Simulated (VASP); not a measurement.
Method: rev-vdW-DF2, VASP's PBE PAW potentials (set 64) (plane waves; VASP).

Input for VASP

**KPOINTS**
```
Automatic mesh
0
Gamma
11 11 9
0 0 0
```

INCAR:
```
# general
SYSTEM    =  ZrB2
PREC      =  Accurate
ENCUT     =  520   # plane-wave cut-off (eV)
LREAL     =  .FALSE.   # projection in real space or not
LASPH     =  .TRUE.   # aspherical one-centre terms

# electronic loop
EDIFF     =  1E-7
NELM      =  100   # most electronic steps
ALGO      =  Normal
LMAXMIX   =  4

# smearing
ISMEAR    =  1   # Methfessel-Paxton
SIGMA     =  0.1

# functional
GGA       =  MK
LUSE_VDW  =  .TRUE.
AGGAC     =  0.0
PARAM1    =  0.1234568
PARAM2    =  0.7114
ZAB_VDW   =  -1.8867

# ions
IBRION    =  2   # conjugate gradients
NSW       =  30   # most ionic steps
ISIF      =  4
EDIFFG    =  -0.01   # ionic stop

# output
LWAVE     =  .FALSE.
LCHARG    =  .FALSE.
```

POSCAR:
```
ZrB2
1.0
  1.5490028537  -2.6829521007   0.0000000000
  1.5490028537   2.6829521007   0.0000000000
  0.0000000000   0.0000000000   3.4685050405
Zr B
1 2
Cart
  0.0000000000   0.0000000000   3.4685050405
  1.5490028537   0.8943191555   1.7342525203
  1.5490028537  -0.8943191555   1.7342525203
```

POTCAR, in this order: Zr_sv B (PBE.64 set). Program: vasp_std.

The run wrote:

OSZICAR:
```
       N       E                     dE             d eps       ncg     rms          rms(c)
DAV:   1     0.116361677664E+03    0.11636E+03   -0.99678E+03  2080   0.139E+03
DAV:   2    -0.187914918032E+02   -0.13515E+03   -0.12995E+03  2415   0.340E+02
DAV:   3    -0.243210333894E+02   -0.55295E+01   -0.54913E+01  3293   0.605E+01
DAV:   4    -0.244474892579E+02   -0.12646E+00   -0.12641E+00  2609   0.868E+00
DAV:   5    -0.244518093442E+02   -0.43201E-02   -0.43200E-02  3205   0.114E+00    0.248E+01
DAV:   6    -0.216750808015E+02    0.27767E+01   -0.78557E+00  2503   0.206E+01    0.103E+01
DAV:   7    -0.216353771573E+02    0.39704E-01   -0.96809E-01  3139   0.656E+00    0.358E+00
DAV:   8    -0.216392240910E+02   -0.38469E-02   -0.12558E-01  2496   0.343E+00    0.803E-01
DAV:   9    -0.216353134920E+02    0.39106E-02   -0.21342E-02  2583   0.126E+00    0.154E-01
DAV:  10    -0.216352317188E+02    0.81773E-04   -0.93550E-04  2667   0.284E-01    0.480E-02
DAV:  11    -0.216352400565E+02   -0.83378E-05   -0.29416E-05  2681   0.617E-02    0.189E-02
DAV:  12    -0.216352399250E+02    0.13151E-06   -0.47391E-06  2773   0.241E-02    0.274E-03
DAV:  13    -0.216352399123E+02    0.12751E-07   -0.46044E-07  2593   0.628E-03
   1 F= -.21635240E+02 E0= -.21635256E+02  d E =-.216352E+02
       N       E                     dE             d eps       ncg     rms          rms(c)
DAV:   1    -0.216369479001E+02   -0.17080E-02   -0.92832E-02  2240   0.308E+00    0.217E-01
DAV:   2    -0.216360929192E+02    0.85498E-03   -0.20239E-03  2350   0.393E-01    0.121E-01
DAV:   3    -0.216357435284E+02    0.34939E-03   -0.93202E-04  2405   0.277E-01    0.267E-02
DAV:   4    -0.216357421636E+02    0.13648E-05   -0.20153E-05  2306   0.415E-02    0.105E-02
DAV:   5    -0.216357420483E+02    0.11527E-06   -0.77068E-07  2695   0.915E-03    0.352E-03
DAV:   6    -0.216357421067E+02   -0.58350E-07   -0.51809E-08  1520   0.230E-03
   2 F= -.21635742E+02 E0= -.21635740E+02  d E =-.502194E-03
```

OUTCAR:
```
------------------------ aborting loop because EDIFF is reached ----------------------------------------
  FORCE on cell =-STRESS in cart. coord.  units (eV):
  Direction    XX          YY          ZZ          XY          YZ          ZX
  --------------------------------------------------------------------------------------
  Total        3.0170188      3.0170199      3.0608523      0.0000000      0.0000000      0.0000000
  in kB      167.6683669    167.6684298    170.1043790      0.0000000      0.0000000      0.0000000
  external PRESSURE =     168.4803919 kB  Pullay stress =       0.0000000 kB
  volume of cell :       28.83
      direct lattice vectors                 reciprocal lattice vectors
     1.551747049 -2.687705234  0.000000000     0.322217465 -0.186032305  0.000000000
     1.551747049  2.687705234  0.000000000     0.322217465  0.186032305  0.000000000
    -0.000000000  0.000000000  3.456248035    -0.000000000  0.000000000  0.289331087
 POSITION                                       TOTAL-FORCE (eV/Angst)
 -----------------------------------------------------------------------------------
     -0.00000      0.00000      3.45625        -0.000000     -0.000000      0.000000
      1.55175      0.89590      1.72812        -0.000000     -0.000000     -0.000000
      1.55175     -0.89590      1.72812         0.000000      0.000000      0.000000
 -----------------------------------------------------------------------------------
    total drift:                                0.000000     -0.000000      0.000000
  FREE ENERGIE OF THE ION-ELECTRON SYSTEM (eV)
  ---------------------------------------------------
  free  energy   TOTEN  =       -21.6357421067 eV

  energy  without entropy=      -21.6357361957  energy(sigma->0) =      -21.63574014

 reached required accuracy - stopping structural energy minimisation
```
(Selected blocks of OUTCAR.)

**CONTCAR**
```
ZrB2
   1.00000000000000
     1.5517470492688767   -2.6877052340039702    0.0000000000000000
     1.5517470492688767    2.6877052340039702    0.0000000000000000
    -0.0000000000000000    0.0000000000000000    3.4562480349536835
  Zr              B
     1     2
Direct
     0.0000000000000000    0.0000000000000000    1.0000000000000000
     0.3333330000000032    0.6666669999999968    0.5000000000000000
     0.6666669999999968    0.3333330000000032    0.5000000000000000
```

### OUTCAR
```
 val. band max:       10.9963369572   @ k =   0.0000   0.0000   0.2222

 cond. band min:      11.1444572617   @ k =   0.2727   0.1818   0.0000


 Fermi energy:        11.1179814087

 k-point     1 :       0.0000    0.0000    0.0000
  band No.  band energies     occupation
      1     -37.2413      2.00000
      2     -15.4849      2.00000
      3     -14.8268      2.00000
      4     -14.8268      2.00000
      5      -1.7667      2.00000
      6       8.4223      2.00000
      7       8.4223      2.00000
      8       8.4714      2.00000
      9       8.9090      2.00000
     10      14.8732      0.00000
     11      14.8732      0.00000
     12      15.6625      0.00000
     13      15.6626      0.00000

 k-point     2 :       0.0909   -0.0000    0.0000
  band No.  band energies     occupation
      1     -37.2294      2.00000
      2     -15.4678      2.00000
      3     -14.9264      2.00000
      4     -14.8481      2.00000
      5      -1.5911      2.00000
      6       7.9497      2.00000
      7       8.4370      2.00000
      8       8.6411      2.00000
      9       8.6971      2.00000
     10      14.6854      0.00000
     11      14.7599      0.00000
     12      15.0623      0.00000
     13      15.1563      0.00000

 k-point     3 :       0.1818   -0.0000    0.0000
  band No.  band energies     occupation
      1     -37.1974      2.00000
      2     -15.4215      2.00000
      3     -15.1857      2.00000
      4     -14.9049      2.00000
      5      -1.0923      2.00000
      6       6.8619      2.00000
      7       8.2161      2.00000
      8       8.4301      2.00000
      9       8.9915      2.00000
     10      13.6687      0.00000
     11      14.4752      0.00000
     12      14.7323      0.00000
     13      15.4522      0.00000

 k-point     4 :       0.2727    0.0000    0.0000
  band No.  band energies     occupation
      1     -37.1551      2.00000
      2     -15.5098      2.00000
      3     -15.3602      2.00000
...
```

The compound is ZrB2 in the AlB2 type structure. It is a metal: the apparent gap between the printed band edges comes from the finite k-point mesh, which misses the band crossings. This cell is one point of a volume scan, at 0.94 of the reference volume. Symmetry was kept, so distortions that lower it aren't found.
